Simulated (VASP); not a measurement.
Calculation: PBE GGA, VASP's PBE PAW potentials (set 64) (plane waves; VASP).

Input for VASP

File KPOINTS:
```
Regular mesh
0
gamma
  5 4 1
0 0 0
```

File POSCAR:
```
LiBr(110) slab
1
    3.8922293626     0.0000000000     0.0000000000
    0.0000000000     5.5044439721     0.0000000000
    0.0000000000     0.0000000000    26.6888090126
Li Br
6 6
Direct
  0.0000000000   0.0000000000   0.3313214539
  0.5000000000   0.5000000000   0.3787892666
  0.0000000000   0.0000000000   0.4700737852
  0.5000000000   0.5000000000   0.5299262148
  0.0000000000   0.0000000000   0.6212107334
  0.5000000000   0.5000000000   0.6686785461
  0.5000000000   0.0000000000   0.3909640896
  0.0000000000   0.5000000000   0.3145492479
  0.5000000000   0.0000000000   0.5377542962
  0.0000000000   0.5000000000   0.4622457038
  0.5000000000   0.0000000000   0.6854507521
  0.0000000000   0.5000000000   0.6090359104
```

**INCAR**
```
SYSTEM  =  LiBr(110) slab
PREC  =  Normal; ENCUT  =  450; LREAL  =  F
LASPH  =  T
EDIFF  =  1E-6; NELM  =  100; NELMIN  =  4
ALGO  =  Normal; LMAXMIX  =  4
ISMEAR  =  0; SIGMA  =  0.05
GGA  =  PE
LWAVE  =  F; LCHARG  =  F; LORBIT  =  11
LVHAR  =  T
DIPOL  =  0.5 0.5 0.5
LDIPOL  =  T; IDIPOL  =  3
```

POTCAR, in this order: Li_sv Br (PBE.64 set). Program: vasp_std. Read from the step before: WAVECAR.

The run wrote:

OSZICAR:
```
       N       E                     dE             d eps       ncg     rms          rms(c)
DAV:   1    -0.393188443770E+02   -0.39319E+02   -0.11165E-05   690   0.116E-02    0.264E-03
DAV:   2    -0.393188443111E+02    0.65972E-07   -0.13761E-06   644   0.529E-03    0.925E-04
DAV:   3    -0.393188442495E+02    0.61574E-07   -0.27289E-07   621   0.295E-03    0.629E-04
DAV:   4    -0.393188442109E+02    0.38642E-07   -0.24872E-07   644   0.294E-03
   1 F= -.39318844E+02 E0= -.39318844E+02  d E =-.326297E-24
```

File OUTCAR:
```
------------------------ aborting loop because EDIFF is reached ----------------------------------------
  FORCE on cell =-STRESS in cart. coord.  units (eV):
  Direction    XX          YY          ZZ          XY          YZ          ZX
  --------------------------------------------------------------------------------------
  Total        1.5352334     -3.4003334     -0.2601896      0.0000000      0.0000000      0.0000000
  in kB        4.3017376     -9.5277645     -0.7290537      0.0000000      0.0000000      0.0000000
  external PRESSURE =      -1.9850269 kB  Pullay stress =       0.0000000 kB
  volume of cell :      571.80
      direct lattice vectors                 reciprocal lattice vectors
     3.892229363  0.000000000  0.000000000     0.256922166  0.000000000  0.000000000
     0.000000000  5.504443972  0.000000000     0.000000000  0.181671392  0.000000000
     0.000000000  0.000000000 26.688809013     0.000000000  0.000000000  0.037468888
 POSITION                                       TOTAL-FORCE (eV/Angst)
 -----------------------------------------------------------------------------------
      0.00000      0.00000      8.84258         0.000000      0.000000     -0.018161
      1.94611      2.75222     10.10943         0.000000      0.000000      0.003324
      0.00000      0.00000     12.54571         0.000000      0.000000      0.030106
      1.94611      2.75222     14.14310         0.000000      0.000000     -0.030106
      0.00000      0.00000     16.57937         0.000000      0.000000     -0.003324
      1.94611      2.75222     17.84623         0.000000      0.000000      0.018161
      1.94611      0.00000     10.43437         0.000000      0.000000     -0.019527
      0.00000      2.75222      8.39494         0.000000      0.000000     -0.007850
      1.94611      0.00000     14.35202         0.000000      0.000000     -0.029595
      0.00000      2.75222     12.33679         0.000000      0.000000      0.029595
      1.94611      0.00000     18.29386         0.000000      0.000000      0.007850
      0.00000      2.75222     16.25444         0.000000      0.000000      0.019527
 -----------------------------------------------------------------------------------
    total drift:                                0.000000      0.000000      0.000000
  FREE ENERGIE OF THE ION-ELECTRON SYSTEM (eV)
  ---------------------------------------------------
  free  energy   TOTEN  =       -39.3188442109 eV

  energy  without entropy=      -39.3188442109  energy(sigma->0) =      -39.31884421

 total charge

# of ion       s       p       d       tot
------------------------------------------
    1        2.007   0.034   0.000   2.041
    2        2.006   0.034   0.000   2.040
    3        2.005   0.032   0.000   2.036
    4        2.005   0.032   0.000   2.036
    5        2.006   0.034   0.000   2.040
    6        2.007   0.034   0.000   2.041
    7        1.602   3.321   0.005   4.928
    8        1.601   3.293   0.004   4.898
    9        1.602   3.307   0.005   4.914
   10        1.602   3.307   0.005   4.914
   11        1.601   3.293   0.004   4.898
   12        1.602   3.321   0.005   4.928
--------------------------------------------------
tot         21.644  20.043   0.028  41.715
```
(Selected blocks of OUTCAR.)

At this cut-off the stress carries a Pulay error, which pulls relaxed volumes low.

The cell is a thin slab with vacuum, built from LiBr (rock salt): (110) face.
